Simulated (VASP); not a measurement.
# NaPt2I (C2/m) in VASP: reference runs

How does NaPt2I come out in PBE? The cell is run as given.

Program: VASP 6.6.1. These are calculated values, not measurements. Logs are shortened: lines on timing, memory, paths and dates and some standing lists are left out, and cuts for length are marked.

## (1) Starting point

The structure is monoclinic, space group C2/m (No. 12). Conventional cell: a = 7.877 Å, b = 3.395 Å, c = 7.509 Å, α = 90.00°, β = 120.45°, γ = 90.00°. Na (site symmetry 2/m) has 6 Pt at 2.91 to 2.94 Å as nearest neighbours. Around Pt (site symmetry m) lie 2 I at 2.27 Å. I (site symmetry 2/m) has 4 Pt at 2.27 Å as nearest neighbours.

The cell was built by a generator and needn't be a form met in nature.

## (2) Single point, PBE

INCAR reads:

```
PREC     = Accurate       # precision mode
ENCUT    = 520            # plane-wave cutoff, eV
EDIFF    = 1E-7           # SCF threshold, eV
ISMEAR   = -1             # smearing method
SIGMA    = 0.05           # smearing width, eV
LREAL    = False          # projectors in reciprocal space
LASPH    = True           # aspherical terms in the spheres
NELM     = 60             # most SCF steps
ALGO     = Normal         # electronic algorithm
ISIF     = 2              # what is computed and relaxed
LWAVE    = False          # write WAVECAR
LCHARG   = True           # write CHGCAR
GGA      = PE             # functional
LELF     = True           # ELF
LVHAR    = True         
NBANDS   = 25             # bands
```

KPOINTS reads:

```
Automatic mesh
0
Gamma
  9 9 4
```

POSCAR reads:

```
NaPt2I
1.0
    3.9384416000     -1.6976935400      0.0000000000
    3.9384416000      1.6976935400      0.0000000000
   -3.8052266600      0.0000000000      6.4730700400
Na Pt I
1 2 1
Direct
    0.0000000000      0.0000000000      0.5000000000
    0.5690369000      0.5690369000      0.2280440500
    0.4309631000      0.4309631000      0.7719559500
    0.0000000000      0.0000000000      0.0000000000
```

Potentials or basis: VASP PAW PBE potentials, release 64 (Na_pv, Pt, I).

On the command line:

```sh
cat potpaw_PBE.64/Na_pv/POTCAR potpaw_PBE.64/Pt/POTCAR potpaw_PBE.64/I/POTCAR > POTCAR
mpirun -np 1 vasp_std > vasp.out
```

OUTCAR:

```text
PREC = Accurate
   ENCUT = 520
   EDIFF = 1E-7
   ISMEAR = -1
   LREAL = False
   LASPH = True
   NELM = 60
   ISIF = 2
   GGA = PE

 ion  position               nearest neighbor table
   1  0.000  0.000  0.500-   2 2.91   2 2.91   3 2.91   3 2.91   2 2.94   3 2.94
   2  0.569  0.569  0.228-   4 2.27   4 2.27   1 2.91   1 2.91   1 2.94   3 3.02
   3  0.431  0.431  0.772-   4 2.27   4 2.27   1 2.91   1 2.91   1 2.94   2 3.02
   4  0.000  0.000  0.000-   2 2.27   2 2.27   3 2.27   3 2.27

  LATTYP: Found a base centered monoclinic cell.
 ALAT       =     7.8768832000
 B/A-ratio  =     0.4310571826
 C/A-ratio  =     0.9532561492
 COS(beta)  =    -0.5067765488

  Lattice vectors:

 A1 = (   3.9384416000,  -1.6976935400,   0.0000000000)
 A2 = (   3.9384416000,   1.6976935400,   0.0000000000)
 A3 = (  -3.8052266600,   0.0000000000,   6.4730700400)

Analysis of symmetry for initial positions (statically):
=====================================================================
 Subroutine PRICEL returns:
 Original cell was already a primitive cell.

 Routine SETGRP: Setting up the symmetry group for a
 base centered monoclinic supercell.

 Subroutine GETGRP returns: Found  4 space group operations
 (whereof  4 operations were pure point group operations)
 out of a pool of  4 trial point group operations.

The static configuration has the point symmetry C_2h.

Analysis of symmetry for dynamics (positions and initial velocities):
=====================================================================
 Subroutine PRICEL returns:
 Original cell was already a primitive cell.

 Routine SETGRP: Setting up the symmetry group for a
 base centered monoclinic supercell.

 Subroutine GETGRP returns: Found  4 space group operations
 (whereof  4 operations were pure point group operations)
 out of a pool of  4 trial point group operations.

The dynamic configuration has the point symmetry C_2h.

 Subroutine INISYM returns: Found  4 space group operations
 (whereof  4 operations are pure point group operations),
 and found     1 'primitive' translations

----------------------------------------------------------------------------------------

                                     Primitive cell

  volume of cell :      86.5613

  direct lattice vectors                    reciprocal lattice vectors
     3.938441600 -1.697693540  0.000000000     0.126953768 -0.294517231  0.074630409
     3.938441600  1.697693540  0.000000000     0.126953768  0.294517231  0.074630409
    -3.805226660  0.000000000  6.473070040     0.000000000  0.000000000  0.154486201

  length of vectors
     4.288762711  4.288762711  7.508687347     0.329283094  0.329283094  0.154486201

  position of ions in fractional coordinates (direct lattice)
     0.000000000  0.000000000  0.500000000
     0.569036900  0.569036900  0.228044050
     0.430963100  0.430963100  0.771955950
     0.000000000  0.000000000  0.000000000

  ion indices of the primitive-cell ions
   primitive index   ion index
                 1           1
                 2           2
                 3           3
                 4           4

----------------------------------------------------------------------------------------

 KPOINTS: Automatic mesh

Automatic generation of k-mesh.
 Grid dimensions read from file:
 generate k-points for:    9    9    4

 Generating k-lattice:

  Cartesian coordinates                     Fractional coordinates (reciprocal lattice)
     0.014105974 -0.032724137  0.008292268     0.111111111  0.000000000 -0.000000000
     0.014105974  0.032724137  0.008292268     0.000000000  0.111111111 -0.000000000
     0.000000000  0.000000000  0.038621550     0.000000000  0.000000000  0.250000000

  Length of vectors
     0.036587010  0.036587010  0.038621550

  Shift w.r.t. Gamma in fractional coordinates (k-lattice)
     0.000000000  0.000000000  0.000000000

 Subroutine IBZKPT returns following result:
 ===========================================

 Found     95 irreducible k-points:

 Following reciprocal coordinates:
            Coordinates               Weight
  0.000000  0.000000  0.000000      1.000000
  0.111111  0.000000 -0.000000      4.000000
  0.222222  0.000000  0.000000      4.000000
  0.333333  0.000000  0.000000      4.000000
  0.444444  0.000000  0.000000      4.000000
  0.111111  0.111111 -0.000000      2.000000
[... 16 lines left out ...]
 -0.333333  0.333333  0.000000      2.000000
  0.444444  0.444444  0.000000      2.000000
 [... further k-points ...]
   k-points           NKPTS =     95   k-points in BZ     NKDIM =     95   number of bands    NBANDS=     25
   number of dos      NEDOS =    301   number of ions     NIONS =      4
   total plane-waves  NPLWV =  57344
   dimension x,y,z NGX =    32 NGY =   32 NGZ =   56
   dimension x,y,z NGXF=    64 NGYF=   64 NGZF=  112
   ions per type =               1   2   1
   NGX,Y,Z   is equivalent  to a cutoff of  12.40, 12.40, 12.40 a.u.
   NGXF,Y,Z  is equivalent  to a cutoff of  24.81, 24.81, 24.80 a.u.
 SYSTEM =  unknown system
   PREC   = accura    normal or accurate (medium, high low for compatibility)
   ISTART =      0    job   : 0-new  1-cont  2-samecut
   ICHARG =      2    charge: 1-file 2-atom 10-const
   ISPIN  =      1    spin polarized calculation?
   LNONCOLLINEAR =      F non collinear calculations
   LSORBIT =      F    spin-orbit coupling
   LASPH  =      T    aspherical Exc in radial PAW
   ENCUT  =  520.0 eV  38.22 Ry    6.18 a.u.   7.97  7.97 13.96*2*pi/ulx,y,z
   NELM   =     60;   NELMIN=  2; NELMDL= -5     # of ELM steps
   EDIFF  = 0.1E-06   stopping-criterion for ELM
   LREAL  =      F    real-space projection
   EDIFFG = 0.1E-05   stopping-criterion for IOM
   NSW    =      0    number of steps for IOM
   IBRION =     -1    ionic relax: 0-MD 1-quasi-New 2-CG
   NFREE  =      0    steps in history (QN), initial steepest desc. (CG)
   ISIF   =      2    stress and relaxation
   ISYM   =      2    0-nonsym 1-usesym 2-fastsym
   POTIM  = 0.5000    time-step for ionic-motion
   TEBEG  =    0.0;   TEEND  =   0.0 temperature during run
   PSTRESS=    0.0 pullay stress
   NELECT =      34.0000    total number of electrons
   NUPDOWN=      -1.0000    fix difference up-down
   EMIN   =  10.00;   EMAX   =-10.00  energy-range for DOS
   EFERMI =   0.00;   METHOD = LEGACY
   ISMEAR =    -1;   SIGMA  =   0.05  broadening in eV -4-tet -1-fermi 0-gaus
   EFERMI_NEDOS =   21; number of points for ismear=-14 and -15
   IALGO  =     38    algorithm
   IMIX   =      4    mixing-type and parameters
     AMIX     =   0.40;   BMIX     =  1.00
     AMIX_MAG =   1.60;   BMIX_MAG =  1.00
  volume/ion in A,a.u.               =      21.64       146.04
  Fermi-wavevector in a.u.,A,eV,Ry     =   1.198928  2.265646 19.557403  1.437429
  Thomas-Fermi vector in A             =   2.334804
   LORBIT       =      0    0 simple, 1 ext, 2 COOP (PROOUT), +10 PAW based schemes
   GGA     = PE    functional components
   LHFCALC =     F    Hartree Fock is set to
   AEXX    =    0.0000 exact exchange contribution
   IVDW    =     0    specifies the selected vdW correction
   LEPSILON=     F    determine dielectric tensor
   LRPA    =     F    only Hartree local field effects (RPA)
 non-spin polarized calculation
  energy-cutoff  :      520.00
  volume of cell :       86.56
 maximum number of plane-waves:      2358
   NGX = 15   NGY = 15   NGZ = 27

 number of electron      34.0000000 magnetization

 Free energy of the ion-electron system (eV)
  ---------------------------------------------------
  ext. energy  EPLUGINS =         0.00000000
  ---------------------------------------------------
  free energy    TOTEN  =        -9.31453874 eV

  energy without entropy =       -9.29703324  energy(sigma->0) =       -9.30578599

 E-fermi :   6.7319     XC(G=0): -10.1851

 val. band max:        6.7242530265   @ k =  -0.3333   0.1111   0.2500
 cond. band min:       6.7477797900   @ k =   0.4444   0.0000   0.2500
 fundamental gap:      0.0235267635
 Fermi energy:         6.7319208812

 k-point     1 :       0.0000    0.0000    0.0000
  band No.  band energies     occupation
      1     -16.7977      2.00000
      2     -16.7724      2.00000
      3     -16.7614      2.00000
      4     -10.2163      2.00000
      5      -2.3870      2.00000
      6      -1.1180      2.00000
[... 17 lines left out ...]
     24      15.8109      0.00000
     25      15.9519      0.00000

 k-point     2 :       0.1111    0.0000   -0.0000
  band No.  band energies     occupation
      1     -16.7969      2.00000
      2     -16.7787      2.00000
      3     -16.7611      2.00000
      4     -10.1167      2.00000
      5      -2.1978      2.00000
      6      -1.4045      2.00000
[... 17 lines left out ...]
     24      14.4692      0.00000
     25      15.9041      0.00000

 k-point     3 :       0.2222    0.0000    0.0000
  band No.  band energies     occupation
      1     -16.7952      2.00000
      2     -16.7946      2.00000
      3     -16.7604      2.00000
      4      -9.8510      2.00000
      5      -2.0216      2.00000
      6      -1.7030      2.00000
[... 17 lines left out ...]
     24      14.4261      0.00000
     25      16.3226      0.00000

 k-point     4 :       0.3333    0.0000    0.0000
  band No.  band energies     occupation
      1     -16.8130      2.00000
      2     -16.7928      2.00000
      3     -16.7596      2.00000
      4      -9.5203      2.00000
      5      -2.6351      2.00000
      6      -1.1532      2.00000
[... 17 lines left out ...]
     24      14.5480      0.00000
     25      15.3861      0.00000
[... 477 lines left out ...]
 k-point    22 :      -0.4444    0.3333   -0.0000
  band No.  band energies     occupation
      1     -16.7956      2.00000
      2     -16.7951      2.00000
      3     -16.7650      2.00000
      4      -9.7060      2.00000
      5      -2.0096      2.00000
      6      -1.6509      2.00000
[... 17 lines left out ...]
     24      15.3436      0.00000
     25      16.0596      0.00000

 k-point    23 :      -0.3333    0.3333    0.0000
  band No.  band energies     occupation
      1     -16.8131      2.00000
      2     -16.7931      2.00000
      3     -16.7623      2.00000
      4      -9.4311      2.00000
      5      -2.6142      2.00000
      6      -1.1111      2.00000
[... 17 lines left out ...]
     24      15.2706      0.00000
     25      15.9138      0.00000

 k-point    24 :       0.4444    0.4444    0.0000
  band No.  band energies     occupation
      1     -16.7983      2.00000
      2     -16.7732      2.00000
      3     -16.7682      2.00000
      4     -10.0163      2.00000
      5      -2.3381      2.00000
      6      -1.1890      2.00000
[... 17 lines left out ...]
     24      15.9125      0.00000
     25      16.6450      0.00000

 [... further k-points ...]

------------------------ aborting loop because EDIFF is reached ----------------------------------------

  FORCE on cell =-STRESS in cart. coord.  units (eV):
  Direction    XX          YY          ZZ          XY          YZ          ZX
  --------------------------------------------------------------------------------------
  -------------------------------------------------------------------------------------
  Total        3.8233515     31.9988775     24.1177005      0.0000000      0.0000000     -6.2345585
  in kB       70.7670035    592.2721598    446.3982392      0.0000000      0.0000000   -115.3964051
  external PRESSURE =     369.8124675 kB  Pullay stress =       0.0000000 kB

 VOLUME and BASIS-vectors are now :
 -----------------------------------------------------------------------------
  energy-cutoff  :      520.00
  volume of cell :       86.56
      direct lattice vectors                 reciprocal lattice vectors
     3.938441600 -1.697693540  0.000000000     0.126953768 -0.294517231  0.074630409
     3.938441600  1.697693540  0.000000000     0.126953768  0.294517231  0.074630409
    -3.805226660  0.000000000  6.473070040     0.000000000  0.000000000  0.154486201

 POSITION                                       TOTAL-FORCE (eV/Angst)
 -----------------------------------------------------------------------------------
     -1.90261      0.00000      3.23654         0.000000      0.000000      0.000000
      3.61448      0.00000      1.47615        -1.232534      0.000000      7.775759
      0.45718      0.00000      4.99692         1.232534      0.000000     -7.775759
      0.00000      0.00000      0.00000         0.000000      0.000000      0.000000
 -----------------------------------------------------------------------------------
    total drift:                                0.000000      0.000000      0.000000

  FREE ENERGIE OF THE ION-ELECTRON SYSTEM (eV)
  ---------------------------------------------------
  free  energy   TOTEN  =        -9.3145387411 eV

  energy  without entropy=       -9.2970332356  energy(sigma->0) =       -9.30578599
```

Wall time 2.3 min (1 thread of Intel Xeon Platinum 8488C (Sapphire Rapids), shared host); peak memory 0.37 GiB.

Results:

```
Free energy            : -9.3145 eV
Pressure               : 37.0 GPa
Largest force          : 7.873 eV/Å
Band gap on the k mesh : none (metal or under the smearing width)
```

Forces on the atoms (eV/Å):
```
Na   0.000  0.000  0.000
Pt  -1.233  0.000  7.776
Pt   1.233  0.000 -7.776
I    0.000  0.000  0.000
```

Caveat: the pressure on the cell as given is tens of GPa; forces of over 1 eV/Å show positions far from the minimum, so gaps and moduli don't describe the material at rest. Spin-orbit coupling is left out, which matters for the levels of I, Pt.
